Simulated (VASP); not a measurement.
Consider the following.

```
CELL_PARAMETERS angstrom
     -1.89513     1.89513     1.89513
      1.89513    -1.89513     1.89513
      1.89513     1.89513    -1.89513
ATOMIC_POSITIONS crystal
  Cs 0.00000 0.00000 0.00000
```

Method: LDA (Ceperley-Alder, Perdew-Zunger), VASP's LDA PAW potentials (set 64) (plane waves; VASP 6.6.1). Settings: 500 eV cut-off, 14×14×14 Γ-centred mesh, first-order Methfessel-Paxton smearing of 0.10 eV, potentials Cs_sv.

Task: The ions, cell shape and volume at an external pressure of 20.0 GPa are relaxed. Which structure does the run end with?

Result: 
```
CELL_PARAMETERS angstrom
     -1.89431     1.89431     1.89431
      1.89431    -1.89431     1.89431
      1.89431     1.89431    -1.89431
ATOMIC_POSITIONS crystal
  Cs 0.00000 0.00000 0.00000
```
Space group Im-3m (229), at a tolerance of 0.03 Å.

Task: How do energy and volume change from the first to the last step?

Result: The energy (σ→0) changes by +4.4 meV/atom and the volume by -0.1 %, in 3 ionic steps.

```tsv
step	E(σ→0) (eV)	max force (eV/Å)	pressure (GPa)	volume (Å³)
1	0.3759	0.000	19.87	27.23
2	0.3865	0.000	20.18	27.14
3	0.3803	0.000	20.00	27.19
```

The crystal is Cs in the bcc structure, which is hypothetical at 20 GPa: real caesium is bcc only at much lower pressures. The starting cell was already nearly relaxed at this pressure, so the small changes in energy and volume are no larger than what setting up the plane-wave basis anew for a cell can cause. Symmetry was kept, so distortions that lower it aren't found.
